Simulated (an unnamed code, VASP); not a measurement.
# Cross-check of In2SbSe2SBr (1T-SbSBr under In2Se2, AC) between VASP and the unnamed code

Wanted: the spread between two codes on one cell, functional and k mesh. Of the first pair: The structure shown is the start of the unnamed-code relaxation below; VASP solves that cell, so the two are compared at the walk's first step.

Main program and level: unnamed code; plane waves, with VASP 6.6.1 beside it; PBE with D3(BJ).

**1. Starting point**

The cell holds 7 atoms: 1 Br, 1 Sb, 1 S, 2 Se and 2 In. Cell: a = 4.095 Å, b = 4.095 Å, c = 52.995 Å, α = 90.0°, β = 90.0°, γ = 120.0°. Vacuum lies along c.

**2. The unnamed code: relaxation, PBE with D3(BJ)**

The unnamed code runs on its default PAW (the set named soft_2) files.

The two programs are compared at the cell with which this relaxation starts, whose forces are those of its first step.

File input.yaml:

```yaml
crystal:
  lattice:
    - [4.095125, 0.0, 0.0]
    - [-2.0475625, 3.5464822817, 0.0]
    - [0.0, 0.0, 52.9946636305]
  atoms:
    - { symbol: Br, position: [0.6666666667, 0.3333333333, 0.3962663137] }
    - { symbol: Sb, position: [0.0, 0.0, 0.426294077] }
    - { symbol: S, position: [0.3333333333, 0.6666666667, 0.449134923] }
    - { symbol: Se, position: [0.0, 0.0, 0.5066878875] }
    - { symbol: In, position: [0.6666666667, 0.3333333333, 0.5284156362] }
    - { symbol: In, position: [0.6666666667, 0.3333333333, 0.5820059377] }
    - { symbol: Se, position: [0.0, 0.0, 0.6037336863] }
  periodic: [true, true, false]
kpoints:
  mp_grid: { grid: [12, 12, 1] }
hamiltonian:
  xc: pbe
  dispersion: d3bj
scf:
  occupations: { method: fermi_dirac, width: 0.05 }
  convergence: { dr2_threshold: 1.0e-09 }
relax:
  f_tol: 0.004
  max_steps: 90
  cell: {}
output:
  write_potential: true
  write_density: true
  volumetric_format: npy
```

Command:

```
dft run input.yaml --threads 4 --pin off --max-ram 6144MiB --backend cpu --events-out ev --progress --plain --runs-dir out
```

Numbers of over 12 decimals in the logs are rounded to 6 here.

Output:

```text
Warning: relax.cell: scf.convergence.dr2_threshold = 1e-9 eV is looser than the 1.5881086031e-10 eV advised for a relaxation that steers and ends on the stress (1e-10 eV for each atom of the cell: 7, times the square of relax.cell.stress_2d_tol = 0.05 N/m over 21.0 Å (the atoms' height at the walk's start and 5 Å past either face), 2.382e-2 GPa, over a crystal's default 0.05). What an SCF threshold leaves in a stress goes as its square root, and in the free energy as the threshold itself, and one threshold admits the most on a small cell: [figures from the program's tests cut] Set scf.convergence.dr2_threshold to 1.5881086031e-10 eV or tighter. [rest of the remark cut]
Engine: dft, aarch64-unknown-linux-gnu
Pseudopotentials: kind: paw
Pseudopotential: Br, paw, valence charge 7, recommended cutoff 420 eV (normal), Br.paw
Pseudopotential: Sb, paw, valence charge 15, recommended cutoff 420 eV (normal), Sb.paw
Pseudopotential: S, paw, valence charge 6, recommended cutoff 420 eV (normal), S.paw
Pseudopotential: Se, paw, valence charge 16, recommended cutoff 420 eV (normal), Se.paw
Pseudopotential: In, paw, valence charge 13, recommended cutoff 420 eV (normal), In.paw
Functional definition: PBE
  parameter kappa = 0.804
  parameter beta = 0.066725
  exchange = pbe_x(kappa = kappa, mu = beta*pi^2/3)
  correlation = pbe_c(beta = beta)
Crystal: 7 atoms, lattice volume = 769.657 Å³
Basis set: ecut = 420 eV, 14949 PW (Γ), exchange–correlation on 60×60×720 points (8 copies of the dense FFT grid, shifted against one another)
Bands: 52, of which v1, the nominal top of the filled ones, is band 43 counted from 1 (42 counted from 0)
Symmetry: 6 space group operations
Space group: P3m1 (ITA 156), of the structure as read, at distance tolerance 9.2e-5 Å
k-points: 19 of 144 (time reversal used)
Non-local potential: Br, projectors of the file, l = 0: 2, l = 1: 2, l = 2: 2
Non-local potential: Sb, projectors of the file, l = 0: 2, l = 1: 2, l = 2: 2, l = 3: 2
Non-local potential: S, projectors of the file, l = 0: 2, l = 1: 2, l = 2: 2
Non-local potential: Se, projectors of the file, l = 0: 2, l = 1: 2, l = 2: 3, l = 3: 1
Non-local potential: In, projectors of the file, l = 0: 2, l = 1: 2, l = 2: 2, l = 3: 2
PAW form: soft (Blöchl's): semilocal exchange-correlation on the pseudo side does not see the compensation charge
PAW one-centre angular grid: Br, 110 points (default); XC on 64 Gauss nodes
PAW one-centre angular grid: Sb, 590 points (default); XC on 64 Gauss nodes
PAW one-centre angular grid: S, 110 points (default); XC on 64 Gauss nodes
PAW one-centre angular grid: Se, 590 points (default); XC on 64 Gauss nodes
PAW one-centre angular grid: In, 590 points (default); XC on 64 Gauss nodes
Initial density: superposition of atomic densities (neutral atoms: chi_scale 0, normalization atom), corrected by the library's trained network
Initial wavefunctions: pseudopotential atomic-orbital guess
Functional: x = pbe(κ = 0.804, μ = 0.219515), c = pbe(β = 0.066725)
SCF iter   1: F=—  HF=-32308.306359 eV  |F-HF|=—  |Δ(HF+E_count)|=         —  Δρ=1.12e-3  dr2=5.11e-2  ethr=1.77e-3  ⟨swp⟩=16.9  Hψ=5933  notcnv=0  defer=6
preconditioner: auto → Resta (q_TF=auto, 1.893 Å⁻¹)  ε∞=1.7  [insulator: Δε(μ)=0.459 eV  Ē_g=12.281 eV  σ=0.050 eV  W_gap=0.97  n_scr=96 (ndim 8)  ℏωp=10.0 eV  f_vac=0.726  D(μ)=0.02/eV (n_scr^D=0)  ε∞_Penn≈1.7  vacuum switching on, ρ_ref=1.1e-2 e/Å³]
SCF iter   2: F=—  HF=-32308.306745 eV  |F-HF|=—  |Δ(HF+E_count)|=   3.86e-4  Δρ=7.19e-4  dr2=7.08e-2  ethr=5.94e-5  ⟨swp⟩=3.8  Hψ=2157  notcnv=0  defer=56
preconditioner: auto → LDOS  [insulator: Δε(μ)=0.269 eV  Ē_g=12.212 eV  σ=0.050 eV  W_gap=0.71  n_scr=96 (ndim 8)  ℏωp=10.0 eV  f_vac=0.727  D(μ)=0.29/eV (n_scr^D=4)  ε∞_Penn≈1.7  β→1.0]
SCF iter   3: F=—  HF=-32308.305074 eV  |F-HF|=—  |Δ(HF+E_count)|=   1.67e-3  Δρ=7.01e-4  dr2=3.88e-2  ethr=5.94e-5  ⟨swp⟩=2.7  Hψ=1206  notcnv=0  defer=56
SCF iter   4: F=—  HF=-32308.301012 eV  |F-HF|=—  |Δ(HF+E_count)|=   4.06e-3  Δρ=2.55e-4  dr2=2.82e-3  ethr=4.51e-5  ⟨swp⟩=1.5  Hψ=1179  notcnv=0  defer=44
SCF iter   5: F=—  HF=-32308.300868 eV  |F-HF|=—  |Δ(HF+E_count)|=   1.44e-4  Δρ=1.55e-4  dr2=1.49e-3  ethr=3.28e-6  ⟨swp⟩=3.0  Hψ=1366  notcnv=0  defer=44
SCF iter   6: F=—  HF=-32308.300760 eV  |F-HF|=—  |Δ(HF+E_count)|=   1.09e-4  Δρ=4.10e-5  dr2=2.25e-5  ethr=1.73e-6  ⟨swp⟩=2.2  Hψ=1106  notcnv=0  defer=44
[...]
SCF iter   2: F=—  HF=-32308.658870 eV  |F-HF|=—  |Δ(HF+E_count)|=   2.01e-5  Δρ=1.49e-5  dr2=3.92e-7  ethr=1.42e-9  ⟨swp⟩=4.6  Hψ=2736  notcnv=0
SCF iter   3: F=—  HF=-32308.658870 eV  |F-HF|=—  |Δ(HF+E_count)|=   5.75e-7  Δρ=6.13e-6  dr2=1.87e-6  ethr=4.56e-10  ⟨swp⟩=2.6  Hψ=1678  notcnv=0  recentre
SCF iter   4: F=—  HF=-32308.658870 eV  |F-HF|=—  |Δ(HF+E_count)|=   1.40e-7  Δρ=3.57e-6  dr2=2.63e-7  ethr=4.56e-10  ⟨swp⟩=3.2  Hψ=1581  notcnv=0
SCF iter   5: F=—  HF=-32308.658870 eV  |F-HF|=—  |Δ(HF+E_count)|=  8.22e-10  Δρ=1.06e-6  dr2=2.11e-8  ethr=3.06e-10  ⟨swp⟩=1.9  Hψ=1219  notcnv=0
SCF iter   6: F=—  HF=-32308.658870 eV  |F-HF|=—  |Δ(HF+E_count)|=   1.46e-9  Δρ=4.95e-7  dr2=1.07e-8  ethr=2.45e-11  ⟨swp⟩=3.0  Hψ=1586  notcnv=0
SCF iter   7: F=-32308.658870 eV  HF=-32308.658870 eV  |F-HF|=1.08e-9  |Δ(HF+E_count)|=  3.82e-10  Δρ=2.43e-7  dr2=6.32e-10  ethr=1.16e-12  ⟨swp⟩=13.3  Hψ=7757  notcnv=0
SCF 9 converged in 7 iterations: F = -32308.658870 eV  dr2 = 6.32e-10
relax step   9: F+E_penalty+E_count = -32308.65887026 eV  Δ(F+E_penalty+E_count) = +1.581e-3 eV  max|allowed force component| = 9.505e-4 eV/Å  Δτ_max = 0.0000 Å  P = +0.002 N/m  Ω = 732.522 Å³  fix = [c, alpha, beta]  reactions: c +0.000 N/m  stress off target by 2.32e-3 N/m on what of the cell is left free  SCF on the basis re-selected at this cell (its energy is not comparable with the rows above)  (7 SCF iters)
basis re-selected at this cell: Δ(F+E_penalty+E_count) = +1.581e-3 eV, ΔP = -0.001 N/m vs the last step (what re-selecting the basis moved, of the pressure what is left beyond the Pulay correction that the steps carried, after the strain that the cell walked since its last selection, with what the two solves' SCF thresholds leave and, on support functions, any second-order correction that the steps lacked; it is no measure of the basis error at this ecutwfc). The dense FFT grid was sized anew with the basis: this SCF ran on 27×27×360 points, the steps before it on 30×30×360, so part of this shift can come from that change (see relax.cell in the input reference). [rest of the remark cut]
WARN: The output density's exchange-correlation potential varies sharply where the density is thin. Do not read a vacuum level from v_tot or v_xc, or from such a field of the output density. On a cell that repeats whose density bears no net charge and no dipole along the vacuum's axis use v_es (v_loc + v_h of the components); under efield.dipole_correction with no amplitude use v_es + v_field, which holds any externa [...]
SCF converged after 7 iterations
Free energy (F): -32308.658870 eV
Harris-Foulkes:  -32308.658870 eV  (|F-HF|=1.08e-9)
Internal energy: -32308.658866 eV  (E = F + TS)
E sigma→0 (E₀):  -32308.658868 eV
Entropy (-TS):   -0.000004 eV (-0.001 meV/atom)
Fermi energy:    -5.260159 eV
--- Per-component energies (eV) ---
  E_band       = -2199.392560
  E_kinetic    = 1166.417005
  E_local      = -435913.101834  (includes V_loc(G=0)·N_el)
  E_nonlocal   = 2.409902
  E_hartree    = 216950.109385
  E_xc         = -1137.438399
  E_vxc        = -679.770004  (∫ρ·V_xc dr)
  E_paw        = -19552.473315  (= ΣΔE_a)
  E_vpaw       = -675.567115  (= ΣTr[D̂ρ^β])
  E_aug_tail   = -0.001162  (compensation charges beyond the density's cutoff)
  E_ewald      = 206177.292216
  E_disp       = -1.872664  (pairwise vdW)
  E_smearing   = -0.000004  (= −TS)
  E_closure    = 0.000000  (closes the sum)
  Σ components = -32308.658870   (vs F -32308.658870, Δ=0.00e0)
--- Forces (eV/Å), atoms counted from 1 ---
  atom   1  Br     0.00000000    -0.00000000    -0.00095041
  atom   2  Sb     0.00000000    -0.00000000     0.00035055
  atom   3  S     -0.00000000     0.00000000     0.00008646
  atom   4  Se     0.00000000    -0.00000000     0.00023087
  atom   5  In    -0.00000000     0.00000000     0.00043165
  atom   6  In    -0.00000000     0.00000000    -0.00013365
  atom   7  Se     0.00000000    -0.00000000    -0.00001459
  max |Σ_I F_I| component: 8.79e-7 eV/Å
--- 2D stress c σ (N/m, compression-positive) ---
        0.002317       0.000000       0.000000
        0.000000       0.002317       0.000000
        0.000000       0.000000       0.000000
  P = ½ c Tr σ = 0.0023 N/m
--- Band table (eV; the first three rows and the last of 19) ---
  k-point 0: bands = [... 39 lower, -6.4889, -6.3930, -6.3930, -5.8028, -4.8451, -4.1325, -3.6642, -3.6642, ... 5 higher]
  k-point 1: bands = [... 39 lower, -6.5743, -6.5129, -6.4719, -5.7807, -4.5862, -3.9047, -3.5981, -3.5467, ... 5 higher]
  k-point 2: bands = [... 39 lower, -6.7925, -6.6729, -6.3067, -5.9227, -4.2491, -3.4974, -3.2587, -3.2332, ... 5 higher]
  k-point 18: bands = [... 39 lower, -7.7881, -7.4370, -7.1574, -6.3386, -3.5609, -3.2080, -2.6068, -2.5713, ... 5 higher]
  the weakly bound empty levels are not read free of the cell's end (no_gap_told)
--- Relaxed structure (8 steps of the walk, 8 accepted, 1 SCFs on fresh bases) ---
  F+E_penalty+E_count = -32308.65887026 eV   max|allowed force component| = 9.505e-4 eV/Å   (the final SCF, on the basis selected at the relaxed cell)
  cell:  # Å, volume = 732.5225 Å³
    - [3.995113, 0, 0]
    - [-1.997557, 3.459870, 0]
    - [0, 0, 52.9946636305]
  atoms:
    - { symbol: Br, position: [0.666667, 0.333333, 0.389852] }
    - { symbol: Sb, position: [2.803950593360798e-17, 3.172065784597144e-17, 0.425999] }
    - { symbol: S, position: [0.333333, 0.666667, 0.451724] }
    - { symbol: Se, position: [2.692942129580686e-17, 3.172065784597144e-17, 0.505234] }
    - { symbol: In, position: [0.666667, 0.333333, 0.529871] }
    - { symbol: In, position: [0.666667, 0.333333, 0.582551] }
    - { symbol: Se, position: [3.174597707011525e-17, 3.172065784597144e-17, 0.607308] }
```

The job ended after 6.4 min (4 threads of Arm Neoverse N1, shared host; peak memory 1.8 GiB).

[end of part 1 of 2]

[Lines on the potential files, build, host, timing and source positions are cut from VASP's logs without a mark.]

[Logs are printed without paths, hosts, clocks, repeated set-up lines and the standing remarks that a program may print on its own settings, such as how far it seeks lower states.]

[Hosts, paths, dates, database ids (printed as entryN), source tags and the programs' standing remarks are cut or masked in the printed files.]

[VASP runs that did not converge can be left out without a line of their own.]
